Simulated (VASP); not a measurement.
All values below come from PBE GGA, VASP's PBE PAW potentials (set 64) (plane waves; VASP 6.6.1).

The input files of a VASP run:

**POSCAR**
```
PbTe(100) slab
1
    4.6441063815     0.0000000000     0.0000000000
    0.0000000000     4.6441063815    -0.0000000000
   -0.0000000000    -0.0000000000    34.9534858167
Te Pb
6 6
Direct
  0.0000000000   0.5000000000   0.3590750000
  0.5000000000   0.0000000000   0.2651250000
  0.0000000000   0.5000000000   0.5469750000
  0.5000000000   0.0000000000   0.4530250000
  0.0000000000   0.5000000000   0.7348750000
  0.5000000000   0.0000000000   0.6409250000
  0.0000000000   0.5000000000   0.2651250000
  0.5000000000   0.0000000000   0.3590750000
  0.0000000000   0.5000000000   0.4530250000
  0.5000000000   0.0000000000   0.5469750000
  0.0000000000   0.5000000000   0.6409250000
  0.5000000000   0.0000000000   0.7348750000
```

### KPOINTS
```
Automatic mesh
0
G
  5 5 1
```

**INCAR**
```
! general
SYSTEM   =  PbTe(100) slab
PREC     =  Normal
ENCUT    =  400   ! plane-wave cut-off (eV)
LREAL    =  .False.   ! projection in real space or not
LASPH    =  .True.   ! aspherical one-centre terms

! electronic loop
EDIFF    =  1E-5   ! SCF stop (eV)
NELM     =  100   ! most electronic steps
NELMIN   =  4
ALGO     =  Normal   ! blocked Davidson
LMAXMIX  =  4   ! l cut-off of mixed one-centre charges

! smearing
ISMEAR   =  0   ! Gaussian
SIGMA    =  0.05   ! width (eV)

! functional
GGA      =  PE   ! PBE

! ions
IBRION   =  2
NSW      =  50
ISIF     =  2
EDIFFG   =  -0.03

! output
LWAVE    =  .True.
LCHARG   =  .False.

! other
LDIPOL   =  .True.
IDIPOL   =  3
DIPOL    =  0.5 0.5 0.5
```

POTCAR, in this order: Te Pb_d (PBE.64 set). Program: vasp_std.

The resulting files:

**OSZICAR**
```
...
DAV:   5    -0.446249681090E+02   -0.21250E-03   -0.26824E-03  1256   0.384E-01    0.665E-02
DAV:   6    -0.446250464730E+02   -0.78364E-04   -0.62309E-04  1096   0.198E-01    0.542E-02
DAV:   7    -0.446251118381E+02   -0.65365E-04   -0.11377E-04   920   0.498E-02    0.339E-02
DAV:   8    -0.446251793369E+02   -0.67499E-04   -0.39696E-05   840   0.328E-02    0.147E-02
DAV:   9    -0.446252024019E+02   -0.23065E-04   -0.55938E-06   664   0.160E-02    0.961E-03
DAV:  10    -0.446252466800E+02   -0.44278E-04   -0.80562E-06   704   0.115E-02    0.236E-03
DAV:  11    -0.446252653335E+02   -0.18654E-04   -0.21083E-06   672   0.667E-03    0.222E-03
DAV:  12    -0.446252776324E+02   -0.12299E-04   -0.85041E-07   640   0.484E-03    0.146E-03
DAV:  13    -0.446252985058E+02   -0.20873E-04   -0.22961E-06   648   0.371E-03    0.110E-03
DAV:  14    -0.446253071259E+02   -0.86201E-05   -0.81291E-07   656   0.264E-03
   4 F= -.44625307E+02 E0= -.44625307E+02  d E =-.684663E-01
       N       E                     dE             d eps       ncg     rms          rms(c)
DAV:   1    -0.444598590228E+02    0.16544E+00   -0.17762E+02  1080   0.405E+01    0.127E+00
DAV:   2    -0.446782560594E+02   -0.21840E+00   -0.23130E+00  1072   0.684E+00    0.416E-01
DAV:   3    -0.446873157141E+02   -0.90597E-02   -0.10579E-01  1256   0.164E+00    0.256E-01
DAV:   4    -0.446874399118E+02   -0.12420E-03   -0.29586E-03  1232   0.342E-01    0.201E-01
DAV:   5    -0.446875335435E+02   -0.93632E-04   -0.68077E-04  1112   0.171E-01    0.296E-02
DAV:   6    -0.446875330990E+02    0.44450E-06   -0.13614E-04  1032   0.756E-02    0.344E-02
DAV:   7    -0.446875434753E+02   -0.10376E-04   -0.25777E-05   800   0.248E-02    0.152E-02
DAV:   8    -0.446875528862E+02   -0.94109E-05   -0.60164E-06   592   0.131E-02
   5 F= -.44687553E+02 E0= -.44687553E+02  d E =-.130712E+00
       N       E                     dE             d eps       ncg     rms          rms(c)
DAV:   1    -0.446818331395E+02    0.57103E-02   -0.29019E+00   944   0.456E+00    0.208E-01
DAV:   2    -0.446886551475E+02   -0.68220E-02   -0.72901E-02  1192   0.133E+00    0.831E-02
DAV:   3    -0.446885761976E+02    0.78950E-04   -0.10273E-03  1280   0.211E-01    0.533E-02
DAV:   4    -0.446885547546E+02    0.21443E-04   -0.19837E-04   992   0.884E-02    0.281E-02
DAV:   5    -0.446885635129E+02   -0.87583E-05   -0.35754E-05   872   0.516E-02
   6 F= -.44688564E+02 E0= -.44688564E+02  d E =-.131723E+00
       N       E                     dE             d eps       ncg     rms          rms(c)
DAV:   1    -0.446723436406E+02    0.16211E-01   -0.98822E+00   992   0.891E+00    0.384E-01
DAV:   2    -0.447002269575E+02   -0.27883E-01   -0.30679E-01  1256   0.290E+00    0.215E-01
DAV:   3    -0.447002988302E+02   -0.71873E-04   -0.63228E-03  1096   0.414E-01    0.126E-01
DAV:   4    -0.447002089493E+02    0.89881E-04   -0.55967E-04  1224   0.152E-01    0.935E-02
DAV:   5    -0.447001632546E+02    0.45695E-04   -0.16183E-04  1080   0.140E-01    0.421E-02
DAV:   6    -0.447001704738E+02   -0.72192E-05   -0.17488E-04  1024   0.957E-02    0.239E-02
DAV:   7    -0.447001722486E+02   -0.17748E-05   -0.16245E-05   624   0.246E-02
   7 F= -.44700172E+02 E0= -.44700172E+02  d E =-.116087E-01
       N       E                     dE             d eps       ncg     rms          rms(c)
DAV:   1    -0.446623368098E+02    0.37834E-01   -0.14330E+01   992   0.105E+01    0.472E-01
DAV:   2    -0.447071063839E+02   -0.44770E-01   -0.48618E-01  1256   0.346E+00    0.262E-01
DAV:   3    -0.447072629630E+02   -0.15658E-03   -0.97753E-03  1080   0.496E-01    0.152E-01
DAV:   4    -0.447071306399E+02    0.13232E-03   -0.76332E-04  1208   0.176E-01    0.114E-01
DAV:   5    -0.447070706145E+02    0.60025E-04   -0.23996E-04  1088   0.122E-01    0.530E-02
DAV:   6    -0.447070796140E+02   -0.89995E-05   -0.22384E-04  1032   0.111E-01    0.294E-02
DAV:   7    -0.447070853380E+02   -0.57240E-05   -0.26024E-05   792   0.275E-02
   8 F= -.44707085E+02 E0= -.44707085E+02  d E =-.185218E-01
       N       E                     dE             d eps       ncg     rms          rms(c)
DAV:   1    -0.447040893152E+02    0.29903E-02   -0.17103E+00   992   0.352E+00    0.145E-01
DAV:   2    -0.447075291349E+02   -0.34398E-02   -0.38603E-02  1256   0.102E+00    0.845E-02
DAV:   3    -0.447075830729E+02   -0.53938E-04   -0.12148E-03  1120   0.175E-01    0.464E-02
DAV:   4    -0.447075749261E+02    0.81468E-05   -0.85622E-05  1120   0.553E-02
   9 F= -.44707575E+02 E0= -.44707575E+02  d E =-.190114E-01
       N       E                     dE             d eps       ncg     rms          rms(c)
DAV:   1    -0.446910553810E+02    0.16528E-01   -0.85004E+00   920   0.839E+00    0.329E-01
DAV:   2    -0.447161573016E+02   -0.25102E-01   -0.26783E-01  1288   0.277E+00    0.180E-01
DAV:   3    -0.447158895114E+02    0.26779E-03   -0.30670E-03  1240   0.354E-01    0.118E-01
DAV:   4    -0.447157339163E+02    0.15560E-03   -0.34798E-04  1120   0.129E-01    0.744E-02
DAV:   5    -0.447156756642E+02    0.58252E-04   -0.35118E-04  1024   0.146E-01    0.260E-02
DAV:   6    -0.447156839096E+02   -0.82454E-05   -0.47045E-05   936   0.389E-02
  10 F= -.44715684E+02 E0= -.44715684E+02  d E =-.810898E-02
       N       E                     dE             d eps       ncg     rms          rms(c)
DAV:   1    -0.446580048410E+02    0.57671E-01   -0.18897E+01   920   0.127E+01    0.509E-01
DAV:   2    -0.447232966101E+02   -0.65292E-01   -0.68827E-01  1288   0.422E+00    0.263E-01
DAV:   3    -0.447227317427E+02    0.56487E-03   -0.69865E-03  1200   0.516E-01    0.172E-01
DAV:   4    -0.447224020165E+02    0.32973E-03   -0.84723E-04  1112   0.195E-01    0.107E-01
DAV:   5    -0.447222917439E+02    0.11027E-03   -0.60575E-04  1032   0.185E-01    0.373E-02
DAV:   6    -0.447223088673E+02   -0.17123E-04   -0.95666E-05  1160   0.580E-02    0.180E-02
DAV:   7    -0.447223165558E+02   -0.76885E-05   -0.10744E-05   592   0.285E-02
  11 F= -.44722317E+02 E0= -.44722317E+02  d E =-.147416E-01
       N       E                     dE             d eps       ncg     rms          rms(c)
DAV:   1    -0.447118192505E+02    0.10490E-01   -0.44133E+00   928   0.603E+00    0.235E-01
DAV:   2    -0.447233412856E+02   -0.11522E-01   -0.12407E-01  1280   0.193E+00    0.123E-01
DAV:   3    -0.447232091393E+02    0.13215E-03   -0.14961E-03  1208   0.252E-01    0.789E-02
DAV:   4    -0.447231381613E+02    0.70978E-04   -0.18763E-04  1128   0.966E-02    0.494E-02
DAV:   5    -0.447231179298E+02    0.20231E-04   -0.16338E-04  1000   0.987E-02    0.174E-02
DAV:   6    -0.447231250158E+02   -0.70859E-05   -0.19109E-05   664   0.288E-02
  12 F= -.44723125E+02 E0= -.44723125E+02  d E =-.155501E-01
       N       E                     dE             d eps       ncg     rms          rms(c)
DAV:   1    -0.447212781374E+02    0.18398E-02   -0.16799E+00   864   0.381E+00    0.162E-01
DAV:   2    -0.447254526085E+02   -0.41745E-02   -0.45090E-02  1208   0.106E+00    0.689E-02
DAV:   3    -0.447254799781E+02   -0.27370E-04   -0.12431E-03  1224   0.175E-01    0.464E-02
DAV:   4    -0.447254634872E+02    0.16491E-04   -0.92752E-05  1136   0.584E-02    0.273E-02
DAV:   5    -0.447254603243E+02    0.31629E-05   -0.45585E-05   912   0.435E-02
  13 F= -.44725460E+02 E0= -.44725460E+02  d E =-.233531E-02
       N       E                     dE             d eps       ncg     rms          rms(c)
DAV:   1    -0.447248222810E+02    0.64121E-03   -0.43993E-01   864   0.194E+00    0.781E-02
DAV:   2    -0.447257675425E+02   -0.94526E-03   -0.10149E-02  1176   0.453E-01    0.295E-02
DAV:   3    -0.447257894186E+02   -0.21876E-04   -0.35588E-04  1200   0.850E-02    0.199E-02
DAV:   4    -0.447257890844E+02    0.33425E-06   -0.20030E-05   752   0.234E-02
  14 F= -.44725789E+02 E0= -.44725789E+02  d E =-.266407E-02
```

OUTCAR:
```
------------------------ aborting loop because EDIFF is reached ----------------------------------------
  FORCE on cell =-STRESS in cart. coord.  units (eV):
  Direction    XX          YY          ZZ          XY          YZ          ZX
  --------------------------------------------------------------------------------------
  Total       -0.2795670     -0.2795670      0.1234774      0.0000000      0.0000000      0.0000000
  in kB       -0.5941576     -0.5941576      0.2624237      0.0000000      0.0000000      0.0000000
  external PRESSURE =      -0.3086305 kB  Pullay stress =       0.0000000 kB
  volume of cell :      753.87
      direct lattice vectors                 reciprocal lattice vectors
     4.644106382  0.000000000  0.000000000     0.215326678  0.000000000  0.000000000
     0.000000000  4.644106382  0.000000000     0.000000000  0.215326678  0.000000000
     0.000000000  0.000000000 34.953485817     0.000000000  0.000000000  0.028609450
  FREE ENERGIE OF THE ION-ELECTRON SYSTEM (eV)
  ---------------------------------------------------
  free  energy   TOTEN  =       -44.7257890844 eV

  energy  without entropy=      -44.7257890844  energy(sigma->0) =      -44.72578908

 reached required accuracy - stopping structural energy minimisation
```
(Selected blocks of OUTCAR.)

File CONTCAR:
```
PbTe(100) slab
   1.00000000000000
     4.6441063815000003    0.0000000000000000    0.0000000000000000
     0.0000000000000000    4.6441063815000003    0.0000000000000000
     0.0000000000000000    0.0000000000000000   34.9534858167000024
  Te              Pb
     6     6
Direct
     0.0000000000000000    0.5000000000000000    0.3587835335471125
     0.5000000000000000    1.0000000000000000    0.2641305214149202
     0.0000000000000000    0.5000000000000000    0.5473897103091107
     0.5000000000000000    1.0000000000000000    0.4526102896908892
     0.0000000000000000    0.5000000000000000    0.7358694785850798
     0.5000000000000000    0.0000000000000000    0.6412164664528874
     0.0000000000000000    0.5000000000000000    0.2707760647641549
     0.5000000000000000    0.0000000000000000    0.3537511774737368
     0.0000000000000000    0.5000000000000000    0.4564437641701578
     0.5000000000000000    1.0000000000000000    0.5435562358298421
     1.0000000000000000    0.5000000000000000    0.6462488225262629
     0.5000000000000000    0.0000000000000000    0.7292239352358451
```

The cell is a thin slab with vacuum, built from PbTe (rock salt): (100) face.
